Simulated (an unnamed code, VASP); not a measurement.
# Nb2SbN: VASP beside the unnamed code

One calculation is typed for both programs; each brings its own data sets and cutoff. How far apart do they land? The cell is invented: As first built, before any earlier steps moved the atoms (in the runner's words): it takes the HfN structure with some of its atoms replaced by other elements, volume scaled by an estimate. It may not be a known or stable phase. The cell is taken from a series of VASP runs on this material, whose earlier steps may have relaxed, scaled or displaced it; both programs get it as it stands.

Main program and level: unnamed code; plane waves, with VASP 6.6.1 beside it; single point at PBEsol.

## (1) The starting structure

Symmetry: R-3m, No. 166, trigonal system. The conventional cell has a = 3.270 Å, b = 3.270 Å, c = 19.933 Å, α = 90.00°, β = 90.00°, γ = 120.00°. Sb has 6 Nb at 2.95 Å and 6 Sb at 3.27 Å nearest. Nearest to Nb lie 3 N at 2.17 Å. N has 6 Nb at 2.17 Å nearest. As first built, before any earlier steps moved the atoms (in the runner's words): sites of the HfN structure (space group 225) filled with other elements, volume scaled by an estimate. Farther neighbours and most contacts between anions are not listed.

Structure file:

```xyz
4
Lattice="1.6351 0.9440 6.6444 -1.6351 0.9440 6.6444 0.0000 -1.8880 6.6444" Properties=species:S:1:pos:R:3 pbc="T T T"
Sb    0.0000    0.0000    9.9666
Nb    0.0000    0.0000   14.3500
Nb    0.0000    0.0000    5.5832
N     0.0000    0.0000    0.0000
```

## (2) VASP: single point, PBEsol

With cell and atoms fixed, the geometry can't cause a difference; cores, projectors, grids and the points listed under the comparison can.

Lines of VASP's logs that name or quote its potential files are left out.

The input, INCAR:

```
SYSTEM = Nb2SbN
PREC = Accurate
ENCUT = 520
EDIFF = 1E-06
NELM = 100
ISMEAR = -5
SIGMA = 0.05
LREAL = .FALSE.
ALGO = Normal
GGA = PS
NBANDS = 32
LORBIT = 11
LWAVE = .FALSE.
LCHARG = .FALSE.
KPAR = 2
NEDOS = 2001
```

The input, POSCAR:

```
Nb2SbN
1.0
    1.6350989160      0.9440247983      6.6443775273
   -1.6350989160      0.9440247983      6.6443775273
    0.0000000000     -1.8880496065      6.6443775273
Sb Nb N
1 2 1
Direct
    0.5000000000      0.5000000000      0.5000000000
    0.7199057597      0.7199057597      0.7199057597
    0.2800942403      0.2800942403      0.2800942403
    0.0000000000      0.0000000000      0.0000000000
```

The input, KPOINTS:

```
Automatic mesh
0
Gamma
10 10 10
0 0 0
```

The projector-augmented-wave data sets are Sb, Nb_sv and N (PBE family, release 64).

On the command line:

```bash
$ mpirun -np 2 vasp_std
```

Numbers of over 12 decimals in the logs are rounded to 6 here.

The program printed:

```text
[banner, memory and clock lines left out]
running    2 mpi-ranks, on    1 nodes
 distrk:  each k-point on    1 cores,    2 groups
 distr:  one band on    1 cores,    1 groups

 POSCAR found type information on POSCAR SbNbN
 POSCAR found :  3 types and       4 ions
|                                                                             |
|               ----> ADVICE to this user running VASP <----                  |
|                                                                             |
|     You enforced a specific xc type in the INCAR file but a different       |
|     [... a line on the potential file left out ...]
|     I HOPE YOU KNOW WHAT YOU ARE DOING!                                     |
|                                                                             |

 LDA part: xc-table for (Slater+PW92), standard interpolation
 POSCAR, INCAR and KPOINTS ok, starting setup
 FFT: planning ... GRIDC
 FFT: planning ... GRID_SOFT
 FFT: planning ... GRID
 WAVECAR not read
 entering main loop
       N       E                     dE             d eps       ncg     rms          rms(c)
DAV:   1     0.365818968984E+03    0.36582E+03   -0.17920E+04  7424   0.112E+03
DAV:   2    -0.114846807355E+02   -0.37730E+03   -0.36159E+03  8968   0.422E+02
DAV:   3    -0.390773930410E+02   -0.27593E+02   -0.26865E+02 12208   0.927E+01
DAV:   4    -0.414014104325E+02   -0.23240E+01   -0.22973E+01 11480   0.220E+01
DAV:   5    -0.414483707499E+02   -0.46960E-01   -0.47071E-01 10904   0.326E+00    0.147E+01
DAV:   6    -0.380800403260E+02    0.33683E+01   -0.96303E+00 10776   0.227E+01    0.580E+00
DAV:   7    -0.378434229274E+02    0.23662E+00   -0.10740E+00  9632   0.746E+00    0.327E+00
DAV:   8    -0.378017699531E+02    0.41653E-01   -0.25665E-01 10976   0.261E+00    0.854E-01
DAV:   9    -0.377990323805E+02    0.27376E-02   -0.27348E-02 12544   0.111E+00    0.395E-01
DAV:  10    -0.377988515748E+02    0.18081E-03   -0.40218E-03 10480   0.492E-01    0.186E-01
DAV:  11    -0.377988903088E+02   -0.38734E-04   -0.75809E-04  9336   0.209E-01    0.395E-02
DAV:  12    -0.377988586823E+02    0.31626E-04   -0.56914E-05 10712   0.748E-02    0.222E-02
DAV:  13    -0.377988606171E+02   -0.19347E-05   -0.78011E-06  9312   0.200E-02    0.484E-03
DAV:  14    -0.377988602136E+02    0.40349E-06   -0.44258E-07  6144   0.678E-03
   1 F= -.37798860E+02 E0= -.37798860E+02  d E =0.000000E+00
|                                                                             |
|           W    W    AA    RRRRR   N    N  II  N    N   GGGG   !!!           |
|           W    W   A  A   R    R  NN   N  II  NN   N  G    G  !!!           |
|           W    W  A    A  R    R  N N  N  II  N N  N  G       !!!           |
|           W WW W  AAAAAA  RRRRR   N  N N  II  N  N N  G  GGG   !            |
|           WW  WW  A    A  R   R   N   NN  II  N   NN  G    G                |
|           W    W  A    A  R    R  N    N  II  N    N   GGGG   !!!           |
|                                                                             |
|     Tetrahedron method does not include variations of the Fermi             |
|     occupations, so forces and stress will be inaccurate. We suggest        |
|     using a different smearing scheme ISMEAR = 1 or 2 for metals in         |
|     relaxations.                                                            |
|                                                                             |
```

Parts of OUTCAR (step 2):

```text
ion  position               nearest neighbor table
   1  0.500  0.500  0.500-   3 2.95   3 2.95   2 2.95   2 2.95   3 2.95   2 2.95
   2  0.720  0.720  0.720-   4 2.17   4 2.17   4 2.17   3 2.84   3 2.84   3 2.84   1 2.95   1 2.95
                             1 2.95
   3  0.280  0.280  0.280-   4 2.17   4 2.17   4 2.17   2 2.84   2 2.84   2 2.84   1 2.95   1 2.95
                             1 2.95
   4  0.000  0.000  0.000-   2 2.17   2 2.17   3 2.17   3 2.17   2 2.17   3 2.17

  LATTYP: Found a trigonal (rhomboedric) cell.
 ALAT       =     6.9074223854
 COS(alpha) =     0.8879308621

 Subroutine GETGRP returns: Found 12 space group operations
 (whereof 12 operations were pure point group operations)

The static configuration has the point symmetry D_3d.

 Found    116 irreducible k-points:

   k-points           NKPTS =    116   k-points in BZ     NKDIM =    116   number of bands    NBANDS=     32

   dimension x,y,z NGX =    54 NGY =   54 NGZ =   54
   dimension x,y,z NGXF=   108 NGYF=  108 NGZF=  108

   ENCUT  =  520.0 eV  38.22 Ry    6.18 a.u.  12.84 12.84 12.84*2*pi/ulx,y,z

   NELECT =      36.0000    total number of electrons

 k-points in reciprocal lattice and weights: Automatic mesh
   0.00000000  0.00000000  0.00000000       0.001
   0.10000000 -0.00000000  0.00000000       0.006
   0.20000000 -0.00000000  0.00000000       0.006
   0.30000000 -0.00000000  0.00000000       0.006
   0.40000000 -0.00000000 -0.00000000       0.006
   0.50000000  0.00000000  0.00000000       0.003
   0.10000000  0.10000000  0.00000000       0.006
   0.20000000  0.10000000  0.00000000       0.012
   0.30000000  0.10000000  0.00000000       0.012
[...]
-0.40000000  0.50000000  0.40000000       0.006
   0.50000000  0.50000000  0.50000000       0.001

 average (electrostatic) potential at core
       1 -80.3642       2 -76.7840       3 -76.7840       4 -58.4164

 E-fermi :  12.1166

 k-point     1 :       0.0000    0.0000    0.0000
  band No.  band energies     occupation
    ...
     13       5.4798      2.00000
     14       8.1242      2.00000
     15      10.6070      2.00000
     16      10.6070      2.00000
     17      11.5349      2.00000
     18      12.6905     -0.66662
     19      12.6905      0.00000
     20      13.1361      0.00000
     21      13.6614      0.00000
     22      14.0847      0.00000
    ...

 k-point     2 :       0.1000   -0.0000    0.0000
  band No.  band energies     occupation
    ...
     14       8.1047      2.00000
     15      10.2518      2.00000
     16      10.6989      2.00000
     17      11.5441      2.00000
     18      11.9721      1.77313
     19      12.6205      0.00000
     20      13.3969      0.00000
     21      14.0256      0.00000
     22      14.2398      0.00000
     23      14.5882      0.00000
    ...

 k-point     3 :       0.2000   -0.0000    0.0000
  band No.  band energies     occupation
    ...
     14       8.1654      2.00000
     15       9.5078      2.00000
     16      10.7304      2.00000
     17      10.9256      2.00000
     18      11.5149      2.00000
     19      12.7956      0.00000
     20      13.5244      0.00000
     21      13.9558      0.00000
     22      14.0877      0.00000
     23      15.4030      0.00000
    ...

  Total        0.0798051      0.0798051     -0.1407688      0.0000000      0.0000000      0.0000000
  in kB        2.0778219      2.0778219     -3.6650842      0.0000000      0.0000000      0.0000000
  external PRESSURE =       0.1635198 kB  Pullay stress =       0.0000000 kB

  energy-cutoff  :      520.00
  volume of cell :       61.54
      direct lattice vectors                 reciprocal lattice vectors
     1.635098916  0.944024798  6.644377527     0.305791897  0.176549034  0.050167729
    -1.635098916  0.944024798  6.644377527    -0.305791897  0.176549034  0.050167729
     0.000000000 -1.888049607  6.644377527     0.000000000 -0.353098068  0.050167729

 POSITION                                       TOTAL-FORCE (eV/Angst)
 -----------------------------------------------------------------------------------
      0.00000     -0.00000      9.96657         0.000000      0.000000      0.000000
      0.00000     -0.00000     14.34998         0.000000      0.000000     -0.096543
      0.00000     -0.00000      5.58316         0.000000     -0.000000      0.096543
      0.00000      0.00000      0.00000         0.000000      0.000000     -0.000000
 -----------------------------------------------------------------------------------
    total drift:                               -0.000000      0.000000     -0.000000

  FREE ENERGIE OF THE ION-ELECTRON SYSTEM (eV)
  ---------------------------------------------------
  free  energy   TOTEN  =       -37.7988602136 eV

  energy  without entropy=      -37.7988602136  energy(sigma->0) =      -37.79886021

 total charge
# of ion       s       p       d       tot
------------------------------------------
    1        1.124   1.299   0.075   2.498
    2        2.145   6.026   2.569  10.740
    3        2.145   6.026   2.569  10.740
    4        1.241   2.465   0.000   3.706
--------------------------------------------------
tot          6.655  15.817   5.212  27.684

[... 3 further parts left out ...]
```

With tetrahedra the forces and stress of a metal are not exact derivatives of the energy.

## (3) the unnamed code: single point, PBEsol

The unnamed code runs on its default PAW (the set named soft_2) files.

The same cell, functional, mesh and smearing now go to the unnamed code, which takes its cutoff from its data sets.

The input, input.yaml:

```yaml
crystal:
  lattice:
    - [1.635098916, 0.9440247983, 6.6443775273]
    - [-1.635098916, 0.9440247983, 6.6443775273]
    - [0.0, -1.8880496065, 6.6443775273]
  atoms:
    - { symbol: Sb, position: [0.5, 0.5, 0.5] }
    - { symbol: Nb, position: [0.7199057597, 0.7199057597, 0.7199057597] }
    - { symbol: Nb, position: [0.2800942403, 0.2800942403, 0.2800942403] }
    - { symbol: "N", position: [0.0, 0.0, 0.0] }
hamiltonian:
  xc: pbesol
  pseudopotentials: { kind: paw }
kpoints:
  mp_grid: { grid: [10, 10, 10] }
scf:
  occupations: { method: tetrahedron }
output:
  forces: true
  stress: true
```

On the command line:

```bash
$ dft run input.yaml --threads 2 --pin off --max-ram 4608MiB --backend cpu --events-out ev --progress --plain --runs-dir out
```

The program printed:

```text
Warning: output.forces, output.stress, relax.cell or npt_langevin: where a Kohn–Sham band that disperses or a degenerate level is filled in part under the method tetrahedron, the forces or the stress that this run publishes need not agree with its energy (scf.occupations.method in the input reference, under Limitations); prefer a smearing scheme for the forces or the stress
basis.fft_grid_basis auto: the FFT boxes are laid along the combinations [[1, 0, -1], [0, 1, -1], [0, 0, 1]] of the cell's own vectors, 3.270, 3.270 and 6.907 Å long. The dense box has 24×24×48 points. Along the cell's own vectors, as sized, it would have 48×48×48, 4.00 times as many. Of the 12 symmetry operations that the crystal satisfies within crystal.symmetry.tolerance (time reversal apart; of a slab, those that [...]
Engine: dft, x86_64-unknown-linux-gnu
Pseudopotentials: kind: paw
Pseudopotential: Sb, paw, valence charge 15, recommended cutoff 420 eV (normal), Sb.paw
Pseudopotential: Nb, paw, valence charge 13, recommended cutoff 420 eV (normal), Nb.paw
Pseudopotential: N, paw, valence charge 5, recommended cutoff 420 eV (normal), N.paw
Functional definition: PBEsol
  exchange = pbesol_x
  correlation = pbesol_c
Crystal: 4 atoms, lattice volume = 61.537 Å³
Basis set: ecut = 420 eV, 1205 PW (Γ), FFT grids on a1−a3, a2−a3, a3, exchange–correlation on 48×48×96 points (8 copies of the dense FFT grid, shifted against one another)
Bands: 28, of which v1, the nominal top of the filled ones, is band 23 counted from 1 (22 counted from 0)
Symmetry: 12 space group operations
Space group: R-3m (ITA 166), of the structure as read, at distance tolerance 3.9e-5 Å
k-points: 116 of 1000
Non-local potential: Sb, projectors of the file, l = 0: 2, l = 1: 2, l = 2: 2, l = 3: 2
Non-local potential: Nb, projectors of the file, l = 0: 3, l = 1: 2, l = 2: 2, l = 3: 1
Non-local potential: N, projectors of the file, l = 0: 2, l = 1: 2, l = 2: 1
PAW form: soft (Blöchl's): semilocal exchange-correlation on the pseudo side does not see the compensation charge
PAW frozen core: Sb, regenerated for the run's functional, and the local potential with it (the file was generated under x = pbe(κ = 0.804, μ = 0.219515), c = pbe(β = 0.066725))
PAW frozen core: Nb, regenerated for the run's functional, and the local potential with it (the file was generated under x = pbe(κ = 0.804, μ = 0.219515), c = pbe(β = 0.066725))
PAW frozen core: N, regenerated for the run's functional, and the local potential with it (the file was generated under x = pbe(κ = 0.804, μ = 0.219515), c = pbe(β = 0.066725))
PAW one-centre angular grid: Sb, 590 points (default); XC on 64 Gauss nodes
PAW one-centre angular grid: Nb, 590 points (default); XC on 64 Gauss nodes
PAW one-centre angular grid: N, 110 points (default); XC on 64 Gauss nodes
Initial density: superposition of atomic densities (neutral atoms: chi_scale 0, normalization atom), corrected by the library's trained network
Initial wavefunctions: pseudopotential atomic-orbital guess
Functional: x = pbesol(κ = 0.804, μ = 0.123457), c = pbesol(β = 0.046)
SCF iter   1: F=—  HF=-15780.234808 eV  |F-HF|=—  |Δ(HF+E_count)|=         —  Δρ=1.38e-2  dr2=3.38e-1  ethr=1.77e-3  ⟨swp⟩=6.1  Hψ=14876  notcnv=0
preconditioner: auto → Kerker (q_TF=auto, 2.599 Å⁻¹)  [metal: no gap  n_scr=22 (ndim 8)  ℏωp=21.2 eV  f_vac=0.000]
SCF iter   2: F=—  HF=-15780.193931 eV  |F-HF|=—  |Δ(HF+E_count)|=   4.09e-2  Δρ=6.24e-3  dr2=1.00e-1  ethr=7.35e-4  ⟨swp⟩=1.9  Hψ=4385  notcnv=0  defer=47
SCF iter   3: F=—  HF=-15780.179050 eV  |F-HF|=—  |Δ(HF+E_count)|=   1.49e-2  Δρ=2.86e-3  dr2=1.61e-2  ethr=2.18e-4  ⟨swp⟩=2.0  Hψ=3881  notcnv=0  defer=84
SCF iter   4: F=—  HF=-15780.176575 eV  |F-HF|=—  |Δ(HF+E_count)|=   2.47e-3  Δρ=1.02e-3  dr2=8.89e-4  ethr=3.50e-5  ⟨swp⟩=2.0  Hψ=4750  notcnv=0  defer=85
SCF iter   5: F=—  HF=-15780.176442 eV  |F-HF|=—  |Δ(HF+E_count)|=   1.33e-4  Δρ=2.02e-4  dr2=1.80e-5  ethr=1.93e-6  ⟨swp⟩=2.1  Hψ=4748  notcnv=0  defer=85
SCF iter   6: F=—  HF=-15780.176458 eV  |F-HF|=—  |Δ(HF+E_count)|=   1.56e-5  Δρ=4.45e-5  dr2=1.85e-6  ethr=3.92e-8  ⟨swp⟩=2.0  Hψ=4866  notcnv=0  defer=85
SCF iter   7: F=—  HF=-15780.176460 eV  |F-HF|=—  |Δ(HF+E_count)|=   2.50e-6  Δρ=1.28e-5  dr2=1.01e-7  ethr=4.02e-9  ⟨swp⟩=2.0  Hψ=4714  notcnv=0  defer=85
SCF iter   8: F=-15780.176460 eV  HF=-15780.176460 eV  |F-HF|=3.14e-9  |Δ(HF+E_count)|=   1.39e-7  Δρ=3.20e-6  dr2=5.38e-9  ethr=2.17e-10  ⟨swp⟩=5.9  Hψ=11545  notcnv=0
SCF 1 converged in 8 iterations: F = -15780.176460 eV  dr2 = 5.38e-9
  greatest PAW one-centre occupation: 0.997 electrons in one spin orbital (limit 2), on the Nb atom at site 2 (counted from 0), in its partial waves of l = 0
SCF converged after 8 iterations
Stability not checked: this state was not tested for a lower state beside it, because cold or Methfessel-Paxton smearing, or corrected tetrahedra, fill the levels in a way that the test cannot read (fill_not_monotonic; see scf.lower_state_search)
Free energy (F): -15780.176460 eV
Harris-Foulkes:  -15780.176460 eV  (|F-HF|=3.14e-9)
Internal energy: -15780.176460 eV  (E = F + TS)
E sigma→0 (E₀):  -15780.176460 eV
Entropy (-TS):   -0.000000 eV (-0.000 meV/atom)
Fermi energy:    17.674685 eV
--- Per-component energies (eV) ---
  E_band       = -191.699002
  E_kinetic    = 1133.950178
  E_local      = -2840.695636  (includes V_loc(G=0)·N_el)
  E_nonlocal   = 654.547216
  E_hartree    = 1098.082394
  E_xc         = -548.835558
  E_vxc        = -601.652560  (∫ρ·V_xc dr)
  E_paw        = -10659.700844  (= ΣΔE_a)
  E_vpaw       = -734.013032  (= ΣTr[D̂ρ^β])
  E_aug_tail   = 0.000105  (compensation charges beyond the density's cutoff)
  E_ewald      = -4618.261690
  E_core_change = 0.737374  (= ΣΔE_core)
  E_smearing   = -0.000000  (= −TS)
  E_closure    = 0.000000  (closes the sum)
  Σ components = -15780.176460   (vs F -15780.176460, Δ=0.00e0)
--- Forces (eV/Å), atoms counted from 1 ---
  atom   1  Sb    -0.00000000     0.00000000     0.00000000
  atom   2  Nb    -0.00000000     0.00000000    -0.07659084
  atom   3  Nb     0.00000000    -0.00000000     0.07659084
  atom   4  N      0.00000000     0.00000000     0.00000000
  max |Σ_I F_I| component: 2.78e-17 eV/Å
--- Stress (GPa, compression-positive) ---
        0.424612       0.000000      -0.000000
        0.000000       0.424612       0.000000
       -0.000000       0.000000      -0.292328
  P = ⅓ Tr σ = 0.1856 GPa (1.856 kbar)
--- Band table (eV; the first three rows and the last of 116) ---
  k-point 0: bands = [... 19 lower, 16.1663, 16.1663, 17.0954, 18.2523, 18.2523, 18.6929, 19.2211, 19.6406, ... 1 higher]
  k-point 1: bands = [... 19 lower, 15.8115, 16.2578, 17.1043, 17.5317, 18.1818, 18.9550, 19.5812, 19.7960, ... 1 higher]
  k-point 2: bands = [... 19 lower, 15.0683, 16.2885, 16.4840, 17.0751, 18.3568, 19.0806, 19.5107, 19.6373, ... 1 higher]
  k-point 115: bands = [... 19 lower, 16.1783, 16.1783, 17.5046, 17.8385, 17.8385, 18.7194, 19.5624, 19.5624, ... 1 higher]
```

Run time: 5.9 s. Hardware: 2 threads of Intel Xeon Platinum 8259CL at 2.50GHz (Skylake/Cascade Lake), shared host; peak memory 0.51 GiB; 11 s of CPU time.

The column dr2 measures how far the density is from self-consistency, as an energy; F and HF (Harris–Foulkes) agree once it is small.

The run ends at a pressure of 0.19 GPa, with forces up to 0.077 eV/Å.

## (4) Comparison

Known differences besides the potentials themselves: the data sets hold 46 valence electrons in the unnamed code (default PAW (the set named soft_2) files) and 36 in VASP; the cutoff is 420 eV in the unnamed code and 520 eV in VASP; the unnamed code makes its cores anew for this functional, VASP keeps those of its PBE data sets; VASP leaves aspherical gradient terms in its spheres out (LASPH is not set), the unnamed code keeps them. Total energies have different zeros and are not compared.

The two programs side by side:

```
                                        quantity  unnamed  VASP  difference
                                  pressure (GPa)    0.19  0.02       +0.17
pressure without the unnamed code's Pulay correction (GPa)    0.01  0.02        0.00
```

Forces (eV/Å; atoms numbered as in POSCAR):

```
atom       unnamed x, y, z          VASP x, y, z
 Sb1   0.000, 0.000, 0.000   0.000, 0.000, 0.000
 Nb2  0.000, 0.000, -0.077  0.000, 0.000, -0.097
 Nb3   0.000, 0.000, 0.077   0.000, 0.000, 0.097
  N4   0.000, 0.000, 0.000   0.000, 0.000, 0.000
```

The forces differ by 8.1 meV/Å r.m.s., which is 20.7 % of the r.m.s. force of 0.04 eV/Å (both taken over all components). The unnamed code's pressure holds a Pulay correction of 0.17 GPa; VASP's holds none.

(Continued in part 2 of 2.)

[Lines on the potential files, build, host, timing and source positions are cut from VASP's logs without a mark.]

[Logs are printed without paths, hosts, clocks, repeated set-up lines and the standing remarks that a program may print on its own settings, such as how far it seeks lower states.]

[Hosts, paths, dates, database ids (printed as entryN), source tags and the programs' standing remarks are cut or masked in the printed files.]
